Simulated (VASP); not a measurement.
Data:

```
CELL_PARAMETERS angstrom
      3.61418    -2.07540    -0.06525
      3.61418     2.07540    -0.06525
      2.48400     0.00000     3.34717
ATOMIC_POSITIONS crystal
  Sb 0.24905 0.24905 0.24905
  Sb 0.75095 0.75095 0.75095
```

All values below come from PBEsol GGA, VASP's PBE PAW potentials (set 64) (plane waves; VASP). Run with 500 eV cut-off, 11×11×11 Γ-centred mesh, first-order Methfessel-Paxton smearing of 0.10 eV, potentials Sb.

Energy and stress use the plane-wave basis of the starting cell.

Question: The ions, cell shape and volume at an external pressure of 20.0 GPa are relaxed. What does this cell relax into?

Answer: 
```
CELL_PARAMETERS angstrom
      3.53825    -2.01727    -0.05504
      3.53825     2.01727    -0.05504
      2.43973     0.00000     3.26180
ATOMIC_POSITIONS crystal
  Sb 0.25021 0.25021 0.25021
  Sb 0.74979 0.74979 0.74979
```
Space group R-3m (166), at a tolerance of 0.03 Å.

Question: How do energy and volume change from the first to the last step?

Answer: The energy (σ→0) changes by +172.6 meV/atom and the volume by -7.4 %, in 11 ionic steps.

| step | E(σ→0) (eV) | max force (eV/Å) | pressure (GPa) | volume (Å³) |
|---|---|---|---|---|
| 1 | -8.8824 | 0.008 | 10.01 | 50.89 |
| 2 | -7.0328 | 0.163 | 52.80 | 40.08 |
| 3 | -8.5562 | 0.051 | 19.47 | 47.27 |
| 4 | -8.5388 | 0.053 | 19.91 | 47.13 |
| 5 | -8.5297 | 0.054 | 20.15 | 47.05 |
| 6 | -8.5458 | 0.040 | 19.74 | 47.18 |
| 7 | -8.5476 | 0.039 | 19.71 | 47.20 |
| 8 | -8.5462 | 0.032 | 19.72 | 47.18 |
| 9 | -8.5419 | 0.011 | 19.83 | 47.14 |
| 10 | -8.5325 | 0.035 | 20.06 | 47.07 |
| 11 | -8.5371 | 0.013 | 19.94 | 47.10 |

This is antimony, set up in the A7 structure and relaxed under an external pressure of 20 GPa. The atoms end practically at x = 1/4, where the layering of A7 is gone and a slightly distorted simple cubic lattice is left. Symmetry and the two-atom cell were kept, so other phases aren't found: real antimony takes an incommensurate host–guest structure at this pressure.
